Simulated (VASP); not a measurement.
# SnTeSe in VASP: a series of runs

One slab, SnTeSe, is run at these levels: PBE+D3(BJ); tasks: single point.

All numbers are computed with VASP 6.6.1; they aren't measurements. Logs are shortened: lines on timing, memory, paths and dates and some standing lists are left out, and cuts for length are marked.

## Step 1: The structure

The cell holds a slab with vacuum, 3 atoms: a = 3.935 Å, b = 3.935 Å, c = 32.000 Å, α = 90.00°, β = 90.00°, γ = 120.00°.

The cell was built by a generator and needn't be a form met in nature.

## Step 2: Single point, PBE+D3(BJ)

File INCAR:

```
SYSTEM = SnTeSe
PREC = Accurate ; ENCUT = 520
EDIFF = 1E-7 ; ISMEAR = 0
SIGMA = 0.1 ; LREAL = .FALSE.
LASPH = .TRUE. ; NELM = 100
ALGO = Fast ; ISIF = 2
LWAVE = .FALSE. ; LCHARG = .TRUE.
LDIPOL = .TRUE. ; IDIPOL = 3
DIPOL = 0.5 0.5 0.500 ; GGA = PE
IVDW = 12 ; LELF = .TRUE.
LVHAR = .TRUE. ; LVACPOTAV = .TRUE.
NBANDS = 20
```

File KPOINTS:

```
Automatic mesh
0
G
  12 12 1
  0 0 0
```

File POSCAR:

```
SnTeSe
1.0
    3.9346204727      0.0000000000      0.0000000000
   -1.9673102363      3.4074812836      0.0000000000
    0.0000000000      0.0000000000     32.0000000000
Sn Se Te
1 1 1
Direct
    0.0000000000      0.0000000000      0.5030395426
    0.3333333333      0.6666666667      0.5519687895
    0.6666666667      0.3333333333      0.4449916680
```

Potentials or basis: VASP PAW PBE potentials, release 64 (Sn_d, Se, Te).

Started as:

```bash
$ cat potpaw_PBE.64/Sn_d/POTCAR potpaw_PBE.64/Se/POTCAR potpaw_PBE.64/Te/POTCAR > POTCAR
$ mpirun -np 1 vasp_std > vasp.out
```

OUTCAR:

```text
SYSTEM = SnTeSe
   PREC = Accurate
   ENCUT = 520
   EDIFF = 1E-7
   ISMEAR = 0
   LREAL = .FALSE.
   LASPH = .TRUE.
   NELM = 100
   ISIF = 2
   GGA = PE
   IVDW = 12
 IVDW          = 12

 ion  position               nearest neighbor table
   1  0.000  0.000  0.503-   2 2.76   2 2.76   2 2.76   3 2.93   3 2.93   3 2.93
   2  0.333  0.667  0.552-   1 2.76   1 2.76   1 2.76
   3  0.667  0.333  0.445-   1 2.93   1 2.93   1 2.93

  LATTYP: Found a hexagonal cell.
 ALAT       =     3.9346204727
 C/A-ratio  =     8.1329318093

  Lattice vectors:

 A1 = (   3.9346204727,   0.0000000000,   0.0000000000)
 A2 = (  -1.9673102363,   3.4074812836,   0.0000000000)
 A3 = (   0.0000000000,   0.0000000000,  32.0000000000)

Analysis of symmetry for initial positions (statically):
=====================================================================
 Subroutine PRICEL returns:
 Original cell was already a primitive cell.

 Routine SETGRP: Setting up the symmetry group for a
 hexagonal supercell.

 Subroutine GETGRP returns: Found  6 space group operations
 (whereof  6 operations were pure point group operations)
 out of a pool of 24 trial point group operations.

The static configuration has the point symmetry C_3v.

Analysis of symmetry for dynamics (positions and initial velocities):
=====================================================================
 Subroutine PRICEL returns:
 Original cell was already a primitive cell.

 Routine SETGRP: Setting up the symmetry group for a
 hexagonal supercell.

 Subroutine GETGRP returns: Found  6 space group operations
 (whereof  6 operations were pure point group operations)
 out of a pool of 24 trial point group operations.

The dynamic configuration has the point symmetry C_3v.

 Subroutine INISYM returns: Found  6 space group operations
 (whereof  6 operations are pure point group operations),
 and found     1 'primitive' translations

----------------------------------------------------------------------------------------

                                     Primitive cell

  volume of cell :     429.0287

  direct lattice vectors                    reciprocal lattice vectors
     3.934620473  0.000000000  0.000000000     0.254154119  0.146735949  0.000000000
    -1.967310236  3.407481284  0.000000000     0.000000000  0.293471898  0.000000000
     0.000000000  0.000000000 32.000000000     0.000000000  0.000000000  0.031250000

  length of vectors
     3.934620473  3.934620473 32.000000000     0.293471898  0.293471898  0.031250000

  position of ions in fractional coordinates (direct lattice)
     0.000000000  0.000000000  0.503039543
     0.333333333  0.666666667  0.551968790
     0.666666667  0.333333333  0.444991668

  ion indices of the primitive-cell ions
   primitive index   ion index
                 1           1
                 2           2
                 3           3

----------------------------------------------------------------------------------------

 KPOINTS: Automatic mesh

Automatic generation of k-mesh.
 Grid dimensions read from file:
 generate k-points for:   12   12    1

 Generating k-lattice:

  Cartesian coordinates                     Fractional coordinates (reciprocal lattice)
     0.021179510  0.012227996  0.000000000     0.083333333  0.000000000  0.000000000
     0.000000000  0.024455992  0.000000000     0.000000000  0.083333333  0.000000000
     0.000000000  0.000000000  0.031250000     0.000000000  0.000000000  1.000000000

  Length of vectors
     0.024455992  0.024455992  0.031250000

  Shift w.r.t. Gamma in fractional coordinates (k-lattice)
     0.000000000  0.000000000  0.000000000

 Subroutine IBZKPT returns following result:
 ===========================================

 Found     19 irreducible k-points:

 Following reciprocal coordinates:
            Coordinates               Weight
  0.000000  0.000000  0.000000      1.000000
  0.083333  0.000000  0.000000      6.000000
  0.166667 -0.000000  0.000000      6.000000
  0.250000  0.000000  0.000000      6.000000
  0.333333 -0.000000  0.000000      6.000000
  0.416667 -0.000000  0.000000      6.000000
[... 11 lines left out ...]
  0.333333  0.250000  0.000000     12.000000
  0.333333  0.333333  0.000000      2.000000
   k-points           NKPTS =     19   k-points in BZ     NKDIM =     19   number of bands    NBANDS=     20
   number of dos      NEDOS =    301   number of ions     NIONS =      3
   total plane-waves  NPLWV = 216000
   dimension x,y,z NGX =    30 NGY =   30 NGZ =  240
   dimension x,y,z NGXF=    60 NGYF=   60 NGZF=  480
   ions per type =               1   1   1
   NGX,Y,Z   is equivalent  to a cutoff of  12.68, 12.68, 12.47 a.u.
   NGXF,Y,Z  is equivalent  to a cutoff of  25.35, 25.35, 24.94 a.u.
 SYSTEM =  SnTeSe
   PREC   = accura    normal or accurate (medium, high low for compatibility)
   ISTART =      0    job   : 0-new  1-cont  2-samecut
   ICHARG =      2    charge: 1-file 2-atom 10-const
   ISPIN  =      1    spin polarized calculation?
   LNONCOLLINEAR =      F non collinear calculations
   LSORBIT =      F    spin-orbit coupling
   LASPH  =      T    aspherical Exc in radial PAW
   ENCUT  =  520.0 eV  38.22 Ry    6.18 a.u.   7.32  7.32 59.50*2*pi/ulx,y,z
   NELM   =    100;   NELMIN=  2; NELMDL= -5     # of ELM steps
   EDIFF  = 0.1E-06   stopping-criterion for ELM
   LREAL  =      F    real-space projection
   EDIFFG = 0.1E-05   stopping-criterion for IOM
   NSW    =      0    number of steps for IOM
   IBRION =     -1    ionic relax: 0-MD 1-quasi-New 2-CG
   NFREE  =      0    steps in history (QN), initial steepest desc. (CG)
   ISIF   =      2    stress and relaxation
   ISYM   =      2    0-nonsym 1-usesym 2-fastsym
   POTIM  = 0.5000    time-step for ionic-motion
   TEBEG  =    0.0;   TEEND  =   0.0 temperature during run
   PSTRESS=    0.0 pullay stress
   NELECT =      26.0000    total number of electrons
   NUPDOWN=      -1.0000    fix difference up-down
   EMIN   =  10.00;   EMAX   =-10.00  energy-range for DOS
   EFERMI =   0.00;   METHOD = LEGACY
   ISMEAR =     0;   SIGMA  =   0.10  broadening in eV -4-tet -1-fermi 0-gaus
   EFERMI_NEDOS =   21; number of points for ismear=-14 and -15
   IALGO  =     68    algorithm
   IMIX   =      4    mixing-type and parameters
     AMIX     =   0.40;   BMIX     =  1.00
     AMIX_MAG =   1.60;   BMIX_MAG =  1.00
  volume/ion in A,a.u.               =     143.01       965.08
  Fermi-wavevector in a.u.,A,eV,Ry     =   0.643039  1.215167  5.625994  0.413499
  Thomas-Fermi vector in A             =   1.709907
   LORBIT       =      0    0 simple, 1 ext, 2 COOP (PROOUT), +10 PAW based schemes
   GGA     = PE    functional components
   LHFCALC =     F    Hartree Fock is set to
   AEXX    =    0.0000 exact exchange contribution
   IVDW    =    12    specifies the selected vdW correction
   LEPSILON=     F    determine dielectric tensor
   LRPA    =     F    only Hartree local field effects (RPA)
 non-spin polarized calculation
 RMM-DIIS sequential band-by-band and
 Gauss-broadening in eV      SIGMA  =   0.10
  energy-cutoff  :      520.00
  volume of cell :      429.03
 maximum number of plane-waves:     11681
 NGX is ok and might be reduce to    30
   NGX = 15   NGY = 15   NGZ =119

 number of electron      25.9999998 magnetization

 dipolmoment           0.000000      0.000000      0.026876 electrons x Angstroem

 Free energy of the ion-electron system (eV)
  ---------------------------------------------------
  ext. energy  EPLUGINS =         0.00000000
  ---------------------------------------------------
  free energy    TOTEN  =       -11.00253143 eV

  energy without entropy =      -10.99754243  energy(sigma->0) =      -11.00003693

 E-fermi :  -2.9836     XC(G=0):  -2.2487

 val. band max:       -3.0412088299   @ k =   0.4167  -0.0000   0.0000
 cond. band min:      -2.9118999716   @ k =   0.0833   0.0000   0.0000
 fundamental gap:      0.1293088584
 Fermi energy:        -2.9836222343

 k-point     1 :       0.0000    0.0000    0.0000
  band No.  band energies     occupation
      1     -24.6896      2.00000
      2     -24.6896      2.00000
      3     -24.6533      2.00000
      4     -24.6491      2.00000
      5     -24.6491      2.00000
      6     -16.5879      2.00000
[... 12 lines left out ...]
     19       1.9100      0.00000
     20       2.1194      0.00000

 k-point     2 :       0.0833    0.0000    0.0000
  band No.  band energies     occupation
      1     -24.6913      2.00000
      2     -24.6876      2.00000
      3     -24.6521      2.00000
      4     -24.6503      2.00000
      5     -24.6491      2.00000
      6     -16.5303      2.00000
[... 12 lines left out ...]
     19       2.0223      0.00000
     20       2.2186      0.00000

 k-point     3 :       0.1667   -0.0000    0.0000
  band No.  band energies     occupation
      1     -24.6962      2.00000
      2     -24.6825      2.00000
      3     -24.6543      2.00000
      4     -24.6486      2.00000
      5     -24.6476      2.00000
      6     -16.3642      2.00000
[... 12 lines left out ...]
     19       2.3250      0.00000
     20       2.5259      0.00000

 k-point     4 :       0.2500    0.0000    0.0000
  band No.  band energies     occupation
      1     -24.7038      2.00000
      2     -24.6766      2.00000
      3     -24.6587      2.00000
      4     -24.6469      2.00000
      5     -24.6418      2.00000
      6     -16.1127      2.00000
[... 12 lines left out ...]
     19       2.6572      0.00000
     20       2.8655      0.00000

 k-point     5 :       0.3333   -0.0000    0.0000
  band No.  band energies     occupation
      1     -24.7121      2.00000
      2     -24.6724      2.00000
      3     -24.6626      2.00000
      4     -24.6434      2.00000
      5     -24.6359      2.00000
      6     -15.8235      2.00000
[... 12 lines left out ...]
     19       2.8971      0.00000
     20       3.3521      0.00000

 k-point     6 :       0.4167   -0.0000    0.0000
  band No.  band energies     occupation
      1     -24.7183      2.00000
      2     -24.6706      2.00000
      3     -24.6653      2.00000
      4     -24.6396      2.00000
      5     -24.6314      2.00000
      6     -15.5784      2.00000
[... 12 lines left out ...]
     19       3.5148      0.00000
     20       4.0523      0.00000

 k-point     7 :       0.5000    0.0000    0.0000
  band No.  band energies     occupation
      1     -24.7207      2.00000
      2     -24.6701      2.00000
      3     -24.6663      2.00000
      4     -24.6380      2.00000
      5     -24.6298      2.00000
      6     -15.4794      2.00000
[... 12 lines left out ...]
     19       4.3035      0.00000
     20       4.4501      0.00000
[... 162 lines left out ...]
 k-point    15 :       0.3333    0.1667    0.0000
  band No.  band energies     occupation
      1     -24.7113      2.00000
      2     -24.6779      2.00000
      3     -24.6609      2.00000
      4     -24.6440      2.00000
      5     -24.6309      2.00000
      6     -15.4962      2.00000
[... 12 lines left out ...]
     19       3.7887      0.00000
     20       4.2907      0.00000

 k-point    16 :       0.4167    0.1667    0.0000
  band No.  band energies     occupation
      1     -24.7126      2.00000
      2     -24.6780      2.00000
      3     -24.6614      2.00000
      4     -24.6422      2.00000
      5     -24.6305      2.00000
      6     -15.4101      2.00000
[... 12 lines left out ...]
     19       4.5207      0.00000
     20       4.6446      0.00000

 k-point    17 :       0.2500    0.2500    0.0000
  band No.  band energies     occupation
      1     -24.7069      2.00000
      2     -24.6818      2.00000
      3     -24.6579      2.00000
      4     -24.6474      2.00000
      5     -24.6311      2.00000
      6     -15.5017      2.00000
[... 12 lines left out ...]
     19       3.6381      0.00000
     20       3.8998      0.00000

 k-point    18 :       0.3333    0.2500    0.0000
  band No.  band energies     occupation
      1     -24.7053      2.00000
      2     -24.6852      2.00000
      3     -24.6565      2.00000
      4     -24.6467      2.00000
      5     -24.6310      2.00000
      6     -15.3700      2.00000
[... 12 lines left out ...]
     19       4.3303      0.00000
     20       4.5627      0.00000

 k-point    19 :       0.3333    0.3333    0.0000
  band No.  band energies     occupation
      1     -24.6999      2.00000
      2     -24.6910      2.00000
      3     -24.6511      2.00000
      4     -24.6510      2.00000
      5     -24.6314      2.00000
      6     -15.3231      2.00000
[... 12 lines left out ...]
     19       4.6117      0.00000
     20       4.9039      0.00000

------------------------ aborting loop because EDIFF is reached ----------------------------------------

 Edisp (eV)   -0.82045

 E8    (eV) :    -0.3952

  FORCE on cell =-STRESS in cart. coord.  units (eV):
  Direction    XX          YY          ZZ          XY          YZ          ZX
  --------------------------------------------------------------------------------------
  -------------------------------------------------------------------------------------
  Total       0.01340     0.01340     0.03305     0.00000     0.00000     0.00000
  in kB       0.05003     0.05003     0.12344     0.00000     0.00000     0.00000
  external pressure =        0.07 kB  Pullay stress =        0.00 kB

 VOLUME and BASIS-vectors are now :
 -----------------------------------------------------------------------------
  energy-cutoff  :      520.00
  volume of cell :      429.03
      direct lattice vectors                 reciprocal lattice vectors
     3.934620473  0.000000000  0.000000000     0.254154119  0.146735949  0.000000000
    -1.967310236  3.407481284  0.000000000     0.000000000  0.293471898  0.000000000
     0.000000000  0.000000000 32.000000000     0.000000000  0.000000000  0.031250000

 POSITION                                       TOTAL-FORCE (eV/Angst)
 -----------------------------------------------------------------------------------
      0.00000      0.00000     16.09727         0.000000     -0.000000     -0.002003
     -0.00000      2.27165     17.66300        -0.000000     -0.000000      0.014588
      1.96731      1.13583     14.23973        -0.000000      0.000000     -0.012585
 -----------------------------------------------------------------------------------
    total drift:                               -0.000000     -0.000000     -0.000433

  FREE ENERGIE OF THE ION-ELECTRON SYSTEM (eV)
  ---------------------------------------------------
  free  energy   TOTEN  =       -11.8229832572 eV

  energy  without entropy=      -11.8179942564  energy(sigma->0) =      -11.82048876

 vacuum level on the upper side and lower side of the slab         2.308         1.945
```

Wall time 3.4 min (1 thread of AMD EPYC 9R45 (Zen 5), shared host); peak memory 0.6 GiB.

What came out:

```yaml
Free_energy: -11.8230 eV
Largest_force: 0.015 eV/Å
Band_gap_on_the_k_mesh: none (metal or under the smearing width)
Dispersion_energy_per_atom: -0.273 eV
Work_function_of_the_upper_face: 5.29 eV
Work_function_of_the_lower_face: 4.93 eV
```

Forces on the atoms (eV/Å):
```
Sn   0.000  0.000 -0.002
Se   0.000  0.000  0.015
Te   0.000  0.000 -0.013
```

Spin-orbit coupling is left out, which matters for the levels of Te.

## Step 3: Single point, PBE+D3(BJ)

This run uses another cell than the first one, of 142.57 Å³/atom, 0.997 times its volume.

File INCAR:

```
PREC = Accurate ; ENCUT = 520
EDIFF = 1E-7 ; ISMEAR = 0
SIGMA = 0.1 ; LREAL = F
LASPH = T ; NELM = 80
ALGO = Fast ; ISIF = 2
LWAVE = F ; LCHARG = F
LDIPOL = T ; IDIPOL = 3
DIPOL = 0.5 0.5 0.500 ; GGA = PE
IVDW = 12 ; NBANDS = 20
```

File KPOINTS:

```
Automatic mesh
0
Gamma
  12 12 1
```

File POSCAR:

```
SnTeSe
1.0
    3.9285139787      0.0000000000      0.0000000000
   -1.9642569893      3.4021929047      0.0000000000
    0.0000000000      0.0000000000     32.0000000000
Sn Se Te
1 1 1
Direct
    0.0000000000      0.0000000000      0.5032648483
    0.3333333333      0.6666666667      0.5521088728
    0.6666666667      0.3333333333      0.4446262790
```

Potentials or basis: VASP PAW PBE potentials, release 64 (Sn_d, Se, Te).

Started as:

```bash
$ cat potpaw_PBE.64/Sn_d/POTCAR potpaw_PBE.64/Se/POTCAR potpaw_PBE.64/Te/POTCAR > POTCAR
$ mpirun -np 1 vasp_std > vasp.out
```

Wall time 3.4 min (1 thread of AMD EPYC 9R45 (Zen 5), shared host); peak memory 0.61 GiB.

Results (log left out):

```yaml
Free_energy: -11.8223 eV
Largest_force: 0.105 eV/Å
Band_gap_on_the_k_mesh: none (metal or under the smearing width)
Dispersion_energy_per_atom: -0.274 eV
```

Forces on the atoms (eV/Å):
```
Sn   0.000  0.000 -0.105
Se   0.000  0.000  0.032
Te   0.000  0.000  0.072
```

Levels at points of the mesh, in eV from the Fermi level:
```
           k point  band 10  band 11  band 12  band 13  band 14  band 15  band 16  band 17
(0.00, 0.00, 0.00)    -1.24    -1.24     0.16     0.16     0.68     2.82     3.61     3.61
(0.50, 0.00, 0.00)    -2.92    -2.64    -1.41    -0.64    -0.21     3.22     3.94     4.42
```

The run has no spin-orbit coupling, so splittings on Te are missing.

(Continued in part 2 of 2.)
